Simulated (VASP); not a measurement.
All values below come from PBEsol GGA, VASP's PBE PAW potentials (set 64) (plane waves; VASP).

A VASP calculation is set up with these files.

**INCAR**
```
# general
SYSTEM =TaSb
PREC   =Accurate
ENCUT  =400   # plane-wave cut-off (eV)
LREAL  =F   # projection in real space or not
LASPH  =T   # aspherical one-centre terms

# electronic loop
EDIFF  =1E-6
NELM   =100   # most electronic steps
ALGO   =Normal
LMAXMIX=6

# smearing
ISMEAR =1
SIGMA  =0.1   # width (eV)

# functional
GGA    =PS   # PBEsol

# ions
IBRION =2   # conjugate gradients
NSW    =60   # most ionic steps
ISIF   =3
EDIFFG =-0.02   # ionic stop

# output
LWAVE  =F
LCHARG =F
```

File KPOINTS:
```
K-points
0
Gamma
  10 10 3
```

### POSCAR
```
TaSb
1.0
  3.1255766981   0.0000000000   0.0000000000
 -1.5627883490   2.7068287951   0.0000000000
  0.0000000000   0.0000000000  10.0398966829
Ta Sb
2 2
Cartesian
 -0.0000015628   1.8045534323   0.4898045864
  1.5627899119   0.9022753628   5.5097529278
 -0.0000015628   1.8045534323   3.2751566697
  1.5627899119   0.9022753628   8.2951050112
```

POTCAR, in this order: Ta_pv Sb (PBE.64 set). Program: vasp_std.

Output of the run:

OUTCAR:
```
 ion  position               nearest neighbor table
   1  0.333  0.667  0.049-   3 2.79   4 2.87   4 2.87   4 2.87
   2  0.667  0.333  0.549-   4 2.79   3 2.87   3 2.87   3 2.87
   3  0.333  0.667  0.326-   1 2.79   2 2.87   2 2.87   2 2.87
   4  0.667  0.333  0.826-   2 2.79   1 2.87   1 2.87   1 2.87
  LATTYP: Found a hexagonal cell.
 ALAT       =     3.1255766981
 C/A-ratio  =     3.2121741530
 Subroutine PRICEL returns:
 Original cell was already a primitive cell.
 Subroutine GETGRP returns: Found 12 space group operations
The static configuration has the point symmetry C_3v.
 The point group associated with its full space group is C_6v.
The dynamic configuration has the point symmetry C_3v.
 Subroutine INISYM returns: Found 12 space group operations
 Subroutine IBZKPT returns following result:
 Found     28 irreducible k-points:

 Following reciprocal coordinates:
            Coordinates               Weight
  0.000000  0.000000  0.000000      1.000000
  0.100000  0.000000  0.000000      6.000000
  0.200000  0.000000  0.000000      6.000000
  0.300000  0.000000  0.000000      6.000000
  0.400000  0.000000  0.000000      6.000000
  0.500000  0.000000  0.000000      3.000000
  0.100000  0.100000  0.000000      6.000000
  0.200000  0.100000  0.000000     12.000000
  0.300000  0.100000  0.000000     12.000000
  0.400000  0.100000  0.000000     12.000000
  0.200000  0.200000  0.000000      6.000000
  0.300000  0.200000  0.000000     12.000000
  0.400000  0.200000  0.000000      6.000000
  0.300000  0.300000  0.000000      6.000000
  0.000000  0.000000  0.333333      2.000000
  0.100000  0.000000  0.333333     12.000000
  0.200000  0.000000  0.333333     12.000000
  0.300000  0.000000  0.333333     12.000000
  0.400000  0.000000  0.333333     12.000000
  0.500000  0.000000  0.333333      6.000000
  0.100000  0.100000  0.333333     12.000000
  0.200000  0.100000  0.333333     24.000000
  0.300000  0.100000  0.333333     24.000000
  0.400000  0.100000  0.333333     24.000000
  0.200000  0.200000  0.333333     12.000000
  0.300000  0.200000  0.333333     24.000000
  0.400000  0.200000  0.333333     12.000000
  0.300000  0.300000  0.333333     12.000000
   k-points           NKPTS =     28   k-points in BZ     NKDIM =     28   number of bands    NBANDS=     20
   number of dos      NEDOS =    301   number of ions     NIONS =      4
   total plane-waves  NPLWV =  28000
   dimension x,y,z NGX =    20 NGY =   20 NGZ =   70
   dimension x,y,z NGXF=    40 NGYF=   40 NGZF=  140
   ions per type =               2   2
   PREC   = accura    normal or accurate (medium, high low for compatibility)
   ISTART =      0    job   : 0-new  1-cont  2-samecut
   ICHARG =      2    charge: 1-file 2-atom 10-const
   ISPIN  =      1    spin polarized calculation?
   LNONCOLLINEAR =      F non collinear calculations
   LSORBIT =      F    spin-orbit coupling
   INIWAV =      1    electr: 0-lowe 1-rand  2-diag
   ENCUT  =  400.0 eV  29.40 Ry    5.42 a.u.   5.10  5.10 16.37*2*pi/ulx,y,z
   NELM   =    100;   NELMIN=  2; NELMDL= -5     # of ELM steps
   EDIFF  = 0.1E-05   stopping-criterion for ELM
   LREAL  =      F    real-space projection
   NLSPLINE    = F    spline interpolate recip. space projectors
   LMAXMIX     =    6 max onsite mixed and CHGCAR
   VOSKOWN=      0    Vosko Wilk Nusair interpolation
   EDIFFG = -.2E-01   stopping-criterion for IOM
   NSW    =     60    number of steps for IOM
   NBLOCK =      1;   KBLOCK =     60    inner block; outer block
   IBRION =      2    ionic relax: 0-MD 1-quasi-New 2-CG
   NFREE  =      1    steps in history (QN), initial steepest desc. (CG)
   ISIF   =      3    stress and relaxation
   ISYM   =      2    0-nonsym 1-usesym 2-fastsym
...
```

OSZICAR:
```
       N       E                     dE             d eps       ncg     rms          rms(c)
DAV:   1     0.208342336630E+03    0.20834E+03   -0.13789E+04  1176   0.120E+03
DAV:   2    -0.231200304416E+02   -0.23146E+03   -0.22617E+03  1296   0.330E+02
DAV:   3    -0.332648719299E+02   -0.10145E+02   -0.97317E+01  1436   0.611E+01
DAV:   4    -0.335438359462E+02   -0.27896E+00   -0.27245E+00  1416   0.971E+00
DAV:   5    -0.335530022644E+02   -0.91663E-02   -0.91560E-02  1492   0.159E+00    0.163E+01
DAV:   6    -0.326142494031E+02    0.93875E+00   -0.18022E+00  1400   0.949E+00    0.758E+00
DAV:   7    -0.323535614860E+02    0.26069E+00   -0.69185E-01  1296   0.562E+00    0.130E+00
DAV:   8    -0.323466017560E+02    0.69597E-02   -0.55121E-02  1412   0.130E+00    0.404E-01
DAV:   9    -0.323447903281E+02    0.18114E-02   -0.37240E-03  1424   0.488E-01    0.152E-01
DAV:  10    -0.323446626398E+02    0.12769E-03   -0.60902E-04  1420   0.183E-01    0.338E-02
DAV:  11    -0.323446507073E+02    0.11932E-04   -0.76386E-05  1424   0.601E-02    0.145E-02
DAV:  12    -0.323446516575E+02   -0.95016E-06   -0.78934E-06  1432   0.197E-02
   1 F= -.32344652E+02 E0= -.32344031E+02  d E =-.323447E+02
       N       E                     dE             d eps       ncg     rms          rms(c)
DAV:   1    -0.324176654025E+02   -0.73015E-01   -0.28504E+00  1120   0.129E+01    0.134E+00
DAV:   2    -0.323659232930E+02    0.51742E-01   -0.21067E-01  1288   0.320E+00    0.558E-01
DAV:   3    -0.323563061971E+02    0.96171E-02   -0.30156E-02  1416   0.975E-01    0.284E-01
DAV:   4    -0.323547035195E+02    0.16027E-02   -0.47441E-03  1456   0.380E-01    0.147E-01
DAV:   5    -0.323546475367E+02    0.55983E-04   -0.54083E-04  1472   0.143E-01    0.738E-02
DAV:   6    -0.323546452883E+02    0.22483E-05   -0.37437E-05  1320   0.359E-02    0.179E-02
DAV:   7    -0.323546441504E+02    0.11379E-05   -0.68674E-06  1436   0.148E-02    0.647E-03
DAV:   8    -0.323546440289E+02    0.12154E-06   -0.28234E-07   760   0.419E-03
   2 F= -.32354644E+02 E0= -.32353205E+02  d E =-.999237E-02
       N       E                     dE             d eps       ncg     rms          rms(c)
DAV:   1    -0.323567849265E+02   -0.21408E-02   -0.84495E-02  1128   0.221E+00    0.214E-01
DAV:   2    -0.323554336621E+02    0.13513E-02   -0.52342E-03  1268   0.517E-01    0.102E-01
DAV:   3    -0.323550884159E+02    0.34525E-03   -0.81706E-04  1468   0.162E-01    0.411E-02
DAV:   4    -0.323550639448E+02    0.24471E-04   -0.86395E-05  1556   0.515E-02    0.269E-02
DAV:   5    -0.323550637690E+02    0.17573E-06   -0.58404E-06  1152   0.166E-02
   3 F= -.32355064E+02 E0= -.32353629E+02  d E =-.104121E-01
       N       E                     dE             d eps       ncg     rms          rms(c)
DAV:   1    -0.323888602275E+02   -0.33796E-01   -0.12542E+00  1132   0.103E+01    0.128E+00
DAV:   2    -0.323613022756E+02    0.27558E-01   -0.68259E-02  1152   0.219E+00    0.476E-01
DAV:   3    -0.323549542578E+02    0.63480E-02   -0.22811E-02  1400   0.108E+00    0.175E-01
DAV:   4    -0.323549399470E+02    0.14311E-04   -0.15685E-03  1384   0.235E-01    0.792E-02
DAV:   5    -0.323548882055E+02    0.51741E-04   -0.62515E-04  1368   0.176E-01    0.602E-02
DAV:   6    -0.323548887745E+02   -0.56904E-06   -0.13908E-04  1408   0.591E-02    0.104E-02
DAV:   7    -0.323548877907E+02    0.98383E-06   -0.10252E-05  1404   0.206E-02    0.592E-03
DAV:   8    -0.323548877370E+02    0.53680E-07   -0.11170E-06   748   0.637E-03
   4 F= -.32354888E+02 E0= -.32353451E+02  d E =0.176032E-03
       N       E                     dE             d eps       ncg     rms          rms(c)
DAV:   1    -0.323656882141E+02   -0.10800E-01   -0.32690E-01  1140   0.528E+00    0.649E-01
DAV:   2    -0.323584104237E+02    0.72778E-02   -0.17805E-02  1148   0.112E+00    0.241E-01
DAV:   3    -0.323567926597E+02    0.16178E-02   -0.59087E-03  1396   0.547E-01    0.875E-02
DAV:   4    -0.323567809539E+02    0.11706E-04   -0.42430E-04  1400   0.121E-01    0.391E-02
DAV:   5    -0.323567638039E+02    0.17150E-04   -0.19607E-04  1404   0.950E-02    0.330E-02
DAV:   6    -0.323567573116E+02    0.64923E-05   -0.46328E-05  1428   0.332E-02    0.526E-03
DAV:   7    -0.323567571024E+02    0.20922E-06   -0.17992E-06   916   0.898E-03
   5 F= -.32356757E+02 E0= -.32355290E+02  d E =-.169333E-02
       N       E                     dE             d eps       ncg     rms          rms(c)
DAV:   1    -0.323567602500E+02   -0.29384E-05   -0.11766E-04  1156   0.100E-01    0.126E-02
DAV:   2    -0.323567577186E+02    0.25314E-05   -0.65398E-06  1216   0.214E-02    0.469E-03
DAV:   3    -0.323567568878E+02    0.83087E-06   -0.18661E-06   720   0.105E-02
   6 F= -.32356757E+02 E0= -.32355290E+02  d E =-.169312E-02
       N       E                     dE             d eps       ncg     rms          rms(c)
DAV:   1    -0.323568127204E+02   -0.55002E-04   -0.12524E-02  1120   0.882E-01    0.399E-02
DAV:   2    -0.323568183402E+02   -0.56198E-05   -0.70337E-04  1184   0.220E-01    0.199E-02
DAV:   3    -0.323568027200E+02    0.15620E-04   -0.52533E-05  1452   0.501E-02    0.739E-03
DAV:   4    -0.323568023701E+02    0.34987E-06   -0.47496E-06  1312   0.125E-02
   7 F= -.32356802E+02 E0= -.32355337E+02  d E =-.454823E-04
```

### OUTCAR
```
------------------------ aborting loop because EDIFF is reached ----------------------------------------
  FORCE on cell =-STRESS in cart. coord.  units (eV):
  Direction    XX          YY          ZZ          XY          YZ          ZX
  --------------------------------------------------------------------------------------
  Total       -0.0121399     -0.0121399      0.0042255     -0.0000000      0.0000000     -0.0000000
  in kB       -0.2295483     -0.2295483      0.0798980     -0.0000000      0.0000000     -0.0000000
  external PRESSURE =      -0.1263995 kB  Pullay stress =       0.0000000 kB
  volume of cell :       84.73
      direct lattice vectors                 reciprocal lattice vectors
     3.105646961 -0.000000000  0.000000000     0.321994101  0.185903382  0.000000000
    -1.552823481  2.689569137 -0.000000000     0.000000000  0.371806765  0.000000000
     0.000000000  0.000000000 10.144159028    -0.000000000 -0.000000000  0.098578896
 POSITION                                       TOTAL-FORCE (eV/Angst)
 -----------------------------------------------------------------------------------
     -0.00000      1.79305      0.50586         0.000000      0.000000     -0.003458
      1.55283      0.89652      5.57794        -0.000000     -0.000000     -0.003458
     -0.00000      1.79305      3.29820        -0.000000      0.000000      0.003458
      1.55283      0.89652      8.37028         0.000000     -0.000000      0.003458
 -----------------------------------------------------------------------------------
    total drift:                               -0.000672      0.000388      0.000149
  FREE ENERGIE OF THE ION-ELECTRON SYSTEM (eV)
  ---------------------------------------------------
  free  energy   TOTEN  =       -32.3568023701 eV

  energy  without entropy=      -32.3524060977  energy(sigma->0) =      -32.35533695

 reached required accuracy - stopping structural energy minimisation
```
(Selected blocks of OUTCAR.)

**CONTCAR**
```
TaSb
   1.00000000000000
     3.1056469611907978   -0.0000000000003667    0.0000000000000000
    -1.5528234805460355    2.6895691371599284   -0.0000000000000000
     0.0000000000000000    0.0000000000000000   10.1441590276281115
  Ta              Sb
     2     2
Direct
     0.3333330000000032    0.6666669999999968    0.0498675227010987
     0.6666669999999968    0.3333330000000032    0.5498675227010988
     0.3333330000000032    0.6666669999999968    0.3251324772989013
     0.6666669999999968    0.3333330000000032    0.8251324772989012
```

File OUTCAR:
```
 val. band max:        8.0323909901   @ k =   0.4000   0.1000   0.0000

 cond. band min:       8.0357365176   @ k =   0.3000   0.2000   0.0000


 Fermi energy:         8.0349803279

 k-point     1 :       0.0000    0.0000    0.0000
  band No.  band energies     occupation
      1     -26.6457      2.00000
      2     -26.6427      2.00000
      3     -26.1016      2.00000
      4     -26.1016      2.00000
      5     -26.1013      2.00000
      6     -26.1013      2.00000
      7      -5.2448      2.00000
      8      -4.6925      2.00000
      9       0.5297      2.00000
     10       2.9224      2.00000
     11       4.3264      2.00000
     12       5.4817      2.00000
     13       8.5492     -0.00000
     14       8.5492     -0.00000
     15       8.5703     -0.00000
     16       8.5703     -0.00000
     17      10.0484      0.00000
     18      10.2131      0.00000
     19      10.2131      0.00000
     20      10.5788      0.00000

 k-point     2 :       0.1000    0.0000    0.0000
  band No.  band energies     occupation
      1     -26.6379      2.00000
      2     -26.6350      2.00000
      3     -26.1530      2.00000
      4     -26.1526      2.00000
      5     -26.1137      2.00000
      6     -26.1133      2.00000
      7      -5.0269      2.00000
      8      -4.4923      2.00000
      9       0.8018      2.00000
     10       3.1621      2.00000
     11       4.4847      2.00000
     12       5.6794      2.00000
     13       8.1697     -0.06703
     14       8.2240     -0.02243
     15       8.7910     -0.00000
     16       8.8308     -0.00000
     17       9.6576     -0.00000
     18       9.8784     -0.00000
     19      10.0013     -0.00000
     20      10.1401      0.00000

 k-point     3 :       0.2000    0.0000    0.0000
  band No.  band energies     occupation
      1     -26.6174      2.00000
      2     -26.6150      2.00000
      3     -26.2855      2.00000
      4     -26.2851      2.00000
      5     -26.1450      2.00000
...
```

Unless said otherwise, spin-orbit coupling is left out, though it shifts the bands of the heavy elements here.

The structure was generated: TaSb was put into the wurtzite type (P6_3mc), which need not be its known phase. This run relaxes it. Symmetry was kept, so distortions that lower it aren't found. The start is the result of an earlier pass, in which the cell shrank sideways and grew along c. Its c/a of 3.21 is far above that of real wurtzites, so only the symmetry is still wurtzite's, not the near-tetrahedral surroundings of the atoms.
